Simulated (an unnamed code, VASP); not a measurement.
# Ge61H40 (germane on H:Ge(100)-2x1) in two plane-wave programs

Wanted: the spread between two codes on one cell, functional and k mesh. The cell is taken from a series of runs on this material, whose earlier steps may have relaxed, scaled, displaced or heated it; both programs get it as it stands.

Main program and level: unnamed code; plane waves, with VASP 6.6.1 beside it; RPBE with D3(BJ).

## (1) The starting structure

The cell holds 101 atoms: 61 Ge and 40 H. Cell: a = 16.292 Å, b = 12.219 Å, c = 23.953 Å, α = 90.0°, β = 90.0°, γ = 90.0°. It derives from Ge (H:Ge(100)-2x1). As first built, before any earlier steps moved the atoms or strained the cell (in the runner's words): diamond Ge(100), 4 x 3 surface cells, five layers, dimers with one H on each atom, bottom capped by H (lattice constants typed as starting values near PBE's), lower atoms held; one whole molecule of germane lowered over an Ge-H group, eased by MACE. Vacuum lies along c.

## (2) the unnamed code: single point, RPBE with D3(BJ)

The unnamed code runs on its default PAW (the set named soft_2) files.

With cell and atoms fixed, the geometry can't cause a difference; cores, projectors, grids and the points listed under the comparison can.

The input, input.yaml:

```yaml
crystal:
  lattice:
    - [16.29174, 0.0, 0.0]
    - [0.0, 12.21881, 0.0]
    - [0.0, 0.0, 23.95266]
  atoms:
    - { symbol: Ge, position: [0.0, 1.0, 0.07887] }
    - { symbol: Ge, position: [0.125, 1.0, 0.13899] }
    - { symbol: Ge, position: [0.12502, 0.16666, 0.19359] }
    - { symbol: Ge, position: [0.00583, 0.16669, 0.25616] }
    - { symbol: Ge, position: [0.04715, 1.0e-05, 0.30714] }
    - { symbol: Ge, position: [0.0, 0.33333, 0.07887] }
    - { symbol: Ge, position: [0.125, 0.33333, 0.13899] }
    - { symbol: Ge, position: [0.12502, 0.50001, 0.19359] }
    - { symbol: Ge, position: [0.00583, 0.49998, 0.25616] }
    - { symbol: Ge, position: [0.04724, 0.33333, 0.30715] }
    - { symbol: Ge, position: [0.0, 0.66667, 0.07887] }
    - { symbol: Ge, position: [0.125, 0.66667, 0.13899] }
    - { symbol: Ge, position: [0.12495, 0.83333, 0.19356] }
    - { symbol: Ge, position: [0.00579, 0.83333, 0.25615] }
    - { symbol: Ge, position: [0.04715, 0.66666, 0.30714] }
    - { symbol: Ge, position: [0.25, 1.0, 0.07887] }
    - { symbol: Ge, position: [0.375, 1.0, 0.13899] }
    - { symbol: Ge, position: [0.37491, 0.16663, 0.20014] }
    - { symbol: Ge, position: [0.24422, 0.16666, 0.25617] }
    - { symbol: Ge, position: [0.20278, 0.99999, 0.30711] }
    - { symbol: Ge, position: [0.25, 0.33333, 0.07887] }
    - { symbol: Ge, position: [0.375, 0.33333, 0.13899] }
    - { symbol: Ge, position: [0.37491, 0.50003, 0.20014] }
    - { symbol: Ge, position: [0.24422, 0.50001, 0.25617] }
    - { symbol: Ge, position: [0.2029, 0.33333, 0.30714] }
    - { symbol: Ge, position: [0.25, 0.66667, 0.07887] }
    - { symbol: Ge, position: [0.375, 0.66667, 0.13899] }
    - { symbol: Ge, position: [0.37499, 0.83333, 0.20029] }
    - { symbol: Ge, position: [0.24413, 0.83333, 0.25612] }
    - { symbol: Ge, position: [0.20278, 0.66668, 0.30711] }
[... 65 atom lines left out ...]
    - { symbol: H, position: [0.73409, 0.66637, 0.3685] }
    - { symbol: Ge, position: [0.546, 0.33333, 0.48882] }
    - { symbol: H, position: [0.55906, 0.33333, 0.55237] }
    - { symbol: H, position: [0.62967, 0.33333, 0.45934] }
    - { symbol: H, position: [0.4977, 0.2307, 0.47184] }
    - { symbol: H, position: [0.4977, 0.43596, 0.47184] }
kpoints:
  mp_grid: { grid: [1, 1, 1] }
hamiltonian:
  xc: rpbe
  dispersion: d3bj
scf:
  occupations: { method: fermi_dirac, width: 0.025 }
output:
  forces: true
```

Started as:

```console
$ dft run input.yaml --threads 6 --pin off --max-ram 102400MiB --backend cuda --events-out ev --progress --plain --runs-dir out
```

Numbers of over 12 decimals in the logs are rounded to 6 here.

The log of the run:

```text
Warning: the atoms were moved onto the symmetric positions of the space group found under crystal.symmetry.tolerance 1.0e-5 (fractional; no operation is sought that the atoms, as they stand in a round, miss by more than twice it, and no atom is moved by as much as it), and the run uses the moved positions. Before a round's move an operation carried an atom to 7.02e-5 Å from where it should land, the largest such dist [...]
[...]
Initial wavefunctions: pseudopotential atomic-orbital guess
GPU buffer pool allocated for 1749600 grid points (all kernels)
GPU transforms: local potential and band sums: pruned to the plane-wave sphere, on 120×81×162
Functional: x = rpbe, c = pbe(β = 0.066725)
SCF iter   1: F=—  HF=-263032.118180 eV  |F-HF|=—  |Δ(HF+E_count)|=         —  Δρ=2.66e-3  dr2=3.63e-1  ethr=1.77e-3  ⟨swp⟩=6.0  Hψ=2025  notcnv=0  defer=40
preconditioner: auto → Resta (q_TF=auto, 2.064 Å⁻¹)  ε∞=1.5  [insulator: Δε(μ)=1.342 eV  Ē_g=21.827 eV  σ=0.025 eV  W_gap=1.00  n_scr=716 (ndim 8)  ℏωp=16.1 eV  f_vac=0.624  D(μ)=0.00/eV (n_scr^D=0)  ε∞_Penn≈1.5  vacuum switching on, ρ_ref=3.5e-2 e/Å³]
SCF iter   2: F=—  HF=-263032.060545 eV  |F-HF|=—  |Δ(HF+E_count)|=   5.76e-2  Δρ=1.28e-3  dr2=1.86e-1  ethr=4.06e-5  ⟨swp⟩=3.0  Hψ=1088  notcnv=0  defer=95
SCF iter   3: F=—  HF=-263032.059088 eV  |F-HF|=—  |Δ(HF+E_count)|=   1.46e-3  Δρ=7.45e-4  dr2=1.76e-1  ethr=2.08e-5  ⟨swp⟩=3.0  Hψ=581  notcnv=0  defer=65
automatic band count: iteration 3 solves 518 bands in place of 548: the levels show a gap, and the empty bands left out lie too high to hold charge; the band table lists the bands solved (type scf.n_extra_bands for more)
SCF iter   4: F=—  HF=-263032.037238 eV  |F-HF|=—  |Δ(HF+E_count)|=   2.18e-2  Δρ=3.35e-4  dr2=1.99e-2  ethr=1.97e-5  ⟨swp⟩=3.0  Hψ=534  notcnv=0  defer=65
SCF iter   5: F=—  HF=-263032.036351 eV  |F-HF|=—  |Δ(HF+E_count)|=   8.87e-4  Δρ=1.34e-4  dr2=9.77e-4  ethr=2.23e-6  ⟨swp⟩=2.0  Hψ=635  notcnv=0  defer=64
SCF iter   6: F=—  HF=-263032.037880 eV  |F-HF|=—  |Δ(HF+E_count)|=   1.53e-3  Δρ=5.75e-5  dr2=2.05e-4  ethr=1.09e-7  ⟨swp⟩=2.0  Hψ=591  notcnv=0  defer=64
SCF iter   7: F=—  HF=-263032.036940 eV  |F-HF|=—  |Δ(HF+E_count)|=   9.39e-4  Δρ=2.26e-5  dr2=1.21e-4  ethr=2.29e-8  ⟨swp⟩=2.0  Hψ=596  notcnv=0  defer=64
SCF iter   8: F=—  HF=-263032.039650 eV  |F-HF|=—  |Δ(HF+E_count)|=   2.71e-3  Δρ=1.20e-5  dr2=1.31e-5  ethr=1.35e-8  ⟨swp⟩=2.0  Hψ=544  notcnv=0  defer=64
SCF iter   9: F=—  HF=-263032.039123 eV  |F-HF|=—  |Δ(HF+E_count)|=   5.27e-4  Δρ=5.84e-6  dr2=3.01e-6  ethr=1.46e-9  ⟨swp⟩=2.0  Hψ=596  notcnv=0  defer=64
SCF iter  10: F=—  HF=-263032.039126 eV  |F-HF|=—  |Δ(HF+E_count)|=   2.75e-6  Δρ=2.67e-6  dr2=9.09e-7  ethr=3.37e-10  ⟨swp⟩=2.0  Hψ=596  notcnv=0  defer=64
SCF iter  11: F=—  HF=-263032.039126 eV  |F-HF|=—  |Δ(HF+E_count)|=   5.26e-7  Δρ=1.15e-6  dr2=1.42e-7  ethr=1.02e-10  ⟨swp⟩=2.0  Hψ=596  notcnv=0  defer=64
SCF iter  12: F=-263032.039127 eV  HF=-263032.039127 eV  |F-HF|=5.01e-8  |Δ(HF+E_count)|=   1.44e-7  Δρ=5.17e-7  dr2=2.55e-8  ethr=1.12e-11  ⟨swp⟩=4.0  Hψ=1128  notcnv=0
SCF 1 converged in 12 iterations: F = -263032.039127 eV  dr2 = 2.55e-8
  greatest PAW one-centre occupation: 0.998 electrons in one spin orbital (limit 2), on the Ge atom at site 96 (counted from 0), in its partial waves of l = 2
SCF converged after 12 iterations
Free energy (F): -263032.039127 eV
Harris-Foulkes:  -263032.039127 eV  (|F-HF|=5.01e-8)
Internal energy: -263032.039127 eV  (E = F + TS)
E sigma→0 (E₀):  -263032.039127 eV
Fermi energy:    -0.322212 eV
--- Per-component energies (eV) ---
  E_band       = -16739.035281
  E_kinetic    = 7311.127205
  E_local      = -831099.598041  (includes V_loc(G=0)·N_el)
  E_nonlocal   = 25595.668005
  E_hartree    = 402453.742221
  E_xc         = -4954.125378
  E_vxc        = -4364.315574  (∫ρ·V_xc dr)
  E_paw        = -123602.637094  (= ΣΔE_a)
  E_vpaw       = -19089.386900  (= ΣTr[D̂ρ^β])
  E_aug_tail   = -0.031173  (compensation charges beyond the density's cutoff)
  E_ewald      = 261339.623815
  E_disp       = -64.712392  (pairwise vdW)
  E_core_change = -11.096294  (= ΣΔE_core)
  E_smearing   = -0.000000  (= −TS)
  E_closure    = -0.000000  (closes the sum)
  Σ components = -263032.039127   (vs F -263032.039127, Δ=0.00e0)
--- Forces (eV/Å), atoms counted from 1 ---
  atom   1  Ge     0.22883167     0.00194820     0.86088814
  atom   2  Ge    -0.00012638     0.00174597    -0.71588502
  atom   3  Ge     0.00077732     0.00192210     0.22425005
  atom   4  Ge     0.20242591    -0.00071172    -0.15937287
  atom   5  Ge     0.25824526    -0.00015967    -0.44941776
  atom   6  Ge     0.22706706     0.00000000     0.86093888
  atom   7  Ge     0.00016540     0.00000000    -0.71306103
  atom   8  Ge     0.00077732    -0.00192210     0.22425005
  atom   9  Ge     0.20242591     0.00071172    -0.15937287
  atom  10  Ge     0.25693396     0.00000000    -0.44461992
  atom  11  Ge     0.22883167    -0.00194820     0.86088814
  atom  12  Ge    -0.00012638    -0.00174597    -0.71588502
  atom  13  Ge     0.00078369     0.00000000     0.22577364
  atom  14  Ge     0.20432055     0.00000000    -0.15762497
  atom  15  Ge     0.25824526     0.00015967    -0.44941776
  atom  16  Ge    -0.22505292    -0.00263693     0.86016220
  atom  17  Ge    -0.00391269    -0.00596213     0.17027746
  atom  18  Ge    -0.00413998    -0.00122287    -0.08036521
  atom  19  Ge    -0.20524900    -0.00119412    -0.16376720
  atom  20  Ge    -0.25510947    -0.00075719    -0.44385655
  atom  21  Ge    -0.22548812     0.00000000     0.86040892
  atom  22  Ge    -0.00239768     0.00000000     0.16653231
  atom  23  Ge    -0.00413998     0.00122287    -0.08036521
  atom  24  Ge    -0.20524900     0.00119412    -0.16376720
[...]
atom  94  H      0.00599666    -0.00119693     0.04055050
  atom  95  H      0.00760036     0.00000000     0.02773147
  atom  96  H      0.00599666     0.00119693     0.04055050
  atom  97  Ge     0.01700224     0.00000000    -0.05065975
  atom  98  H      0.00347848     0.00000000     0.05650539
  atom  99  H      0.03672236     0.00000000    -0.01865703
  atom 100  H     -0.02477574    -0.04190118    -0.01291445
  atom 101  H     -0.02477574     0.04190118    -0.01291445
  max |Σ_I F_I| component: 3.86e-5 eV/Å
```

The job ended after 4 s (1 × NVIDIA H100 80GB HBM3 with 6 threads of AMD EPYC 7R13 (Zen 3), shared host; peak memory 1.8 GiB).

## (3) VASP: single point, RPBE with D3(BJ)

The same cell, functional, mesh and smearing now go to VASP, with its own data sets.

Lines of VASP's logs that name or quote its potential files are left out.

The input, INCAR:

```
SYSTEM = Ge61H40
PREC = Accurate
ENCUT = 410
EDIFF = 1E-06
NELM = 120
ISMEAR = -1
SIGMA = 0.025
LREAL = Auto
ALGO = Normal
GGA = RP
IVDW = 12
NBANDS = 520
LORBIT = 11
LWAVE = .FALSE.
LCHARG = .FALSE.
ISIF = 2
LASPH = .TRUE.
GGA_COMPAT = .FALSE.
EFERMI = MIDGAP
NCORE = 2
```

The input, POSCAR:

```
Ge61H40
1.0
   16.2917400000      0.0000000000      0.0000000000
    0.0000000000     12.2188100000      0.0000000000
    0.0000000000      0.0000000000     23.9526600000
Ge H
61 40
Direct
    0.0000000000      0.0000000000      0.0788700000
    0.1250000000      0.0000000000      0.1389900000
    0.1250200000      0.1666600000      0.1935900000
    0.0058300000      0.1666900000      0.2561600000
    0.0471500000      0.0000100000      0.3071400000
    0.0000000000      0.3333350000      0.0788700000
    0.1250000000      0.3333350000      0.1389900000
    0.1250200000      0.5000100000      0.1935900000
    0.0058300000      0.4999800000      0.2561600000
    0.0472400000      0.3333350000      0.3071500000
    0.0000000000      0.6666700000      0.0788700000
    0.1250000000      0.6666700000      0.1389900000
    0.1249500000      0.8333350000      0.1935600000
    0.0057900000      0.8333350000      0.2561500000
    0.0471500000      0.6666600000      0.3071400000
    0.2500000000      0.0000000000      0.0788700000
    0.3750000000      0.0000000000      0.1389900000
    0.3749100000      0.1666350000      0.2001400000
    0.2442200000      0.1666600000      0.2561700000
    0.2027800000      0.9999900000      0.3071100000
    0.2500000000      0.3333350000      0.0788700000
    0.3750000000      0.3333350000      0.1389900000
    0.3749100000      0.5000350000      0.2001400000
    0.2442200000      0.5000100000      0.2561700000
    0.2029000000      0.3333350000      0.3071400000
    0.2500000000      0.6666700000      0.0788700000
    0.3750000000      0.6666700000      0.1389900000
    0.3749900000      0.8333350000      0.2002900000
    0.2441300000      0.8333350000      0.2561200000
    0.2027800000      0.6666800000      0.3071100000
[... 65 atom lines left out ...]
    0.7330300000      0.3333350000      0.3685200000
    0.7340900000      0.6663750000      0.3685000000
    0.5590600000      0.3333350000      0.5523700000
    0.6296700000      0.3333350000      0.4593400000
    0.4977000000      0.2307050000      0.4718400000
    0.4977000000      0.4359650000      0.4718400000
```

The input, KPOINTS:

```
Automatic mesh
0
Gamma
1 1 1
0 0 0
```

PAW data sets: Ge_d and H (PBE family, release 64).

Started as:

```console
$ mpirun -np 8 vasp_gam
```

The log of the run:

```text
[banner, memory and clock lines left out]
running    8 mpi-ranks, on    1 nodes
[...]
|                                                                             |
|               ----> ADVICE to this user running VASP <----                  |
|                                                                             |
|     You enforced a specific xc type in the INCAR file but a different       |
|     [... a line on the potential file left out ...]
|     I HOPE YOU KNOW WHAT YOU ARE DOING!                                     |
|                                                                             |

 LDA part: xc-table for (Slater+PW92), standard interpolation
 POSCAR, INCAR and KPOINTS ok, starting setup
[...]
entering main loop
       N       E                     dE             d eps       ncg     rms          rms(c)
DAV:   1     0.126255215463E+05    0.12626E+05   -0.40592E+05  1136   0.287E+03
DAV:   2     0.236285766702E+04   -0.10263E+05   -0.10068E+05  1320   0.695E+02
DAV:   3    -0.108445328824E+03   -0.24713E+04   -0.23698E+04  1448   0.240E+02
DAV:   4    -0.376678862605E+03   -0.26823E+03   -0.26433E+03  1192   0.879E+01
[...]
DAV:  29    -0.377400026601E+03   -0.11719E-05   -0.56245E-08   688   0.136E-03    0.126E-04
DAV:  30    -0.377400028024E+03   -0.14231E-05   -0.44933E-08   672   0.992E-04    0.966E-05
DAV:  31    -0.377400028317E+03   -0.29264E-06   -0.18673E-08   680   0.633E-04
   1 F= -.44211138E+03 E0= -.44211138E+03  d E =-.816656E-11
```

From OUTCAR (step 3):

```text
  FREE ENERGIE OF THE ION-ELECTRON SYSTEM (eV)
  ---------------------------------------------------
  free  energy   TOTEN  =      -442.1113813075 eV

  energy  without entropy=     -442.1113813075  energy(sigma->0) =     -442.11138131
```

## (4) Comparison

Known differences besides the potentials themselves: the unnamed code makes its cores anew for this functional, VASP keeps those of its PBE data sets; the unnamed code takes its cutoff from its data sets, VASP runs at 410 eV. Total energies have different zeros and are not compared.

Compared:

```
              quantity  unnamed  VASP  difference
gap on the k mesh (eV)   1.321  1.327      -0.006
```

Forces on 8 of the 101 atoms, those with the largest forces and the largest differences (eV/Å; atoms numbered as in POSCAR):

```
atom       unnamed x, y, z          VASP x, y, z
 Ge1   0.229, 0.002, 0.861   0.229, 0.002, 0.814
 Ge6   0.227, 0.000, 0.861   0.227, 0.000, 0.814
Ge11  0.229, -0.002, 0.861  0.229, -0.002, 0.814
Ge21  -0.225, 0.000, 0.860  -0.226, 0.000, 0.814
Ge26  -0.225, 0.003, 0.860  -0.225, 0.003, 0.813
Ge31   0.227, 0.001, 0.861   0.227, 0.001, 0.814
Ge36   0.227, 0.000, 0.862   0.227, 0.000, 0.815
Ge41  0.227, -0.001, 0.861  0.227, -0.001, 0.814
```

The forces differ by 19 meV/Å r.m.s., which is 8.2 % of the r.m.s. force of 0.237 eV/Å (both taken over all components). A gap on the mesh is an upper bound, since the band edges may lie between its points. Where the cell holds vacuum, a pressure given here is an average over it and none of the material.

## (5) Summary of results

| Property | Result |
| --- | --- |
| r.m.s. force difference (single point, RPBE with D3(BJ)) | 8.2 % of the r.m.s. force |

**Reading.** The r.m.s. force difference is 8.2 % of the r.m.s. force (single point, RPBE with D3(BJ)), beyond the 3 % picked in this series as the mark of a large difference. What causes the difference of the single point, RPBE with D3(BJ) pair stays open here. Such differences can come from data sets, numerical settings and the points named under the comparisons, not from the functional's error against experiment.

[Lines on the potential files, build, host, timing and source positions are cut from VASP's logs without a mark.]

[Logs are printed without paths, hosts, clocks, repeated set-up lines and the standing remarks that a program may print on its own settings, such as how far it seeks lower states.]

[Hosts, paths, dates, database ids (printed as entryN), source tags and the programs' standing remarks are cut or masked in the printed files.]

[VASP runs that did not converge can be left out without a line of their own.]
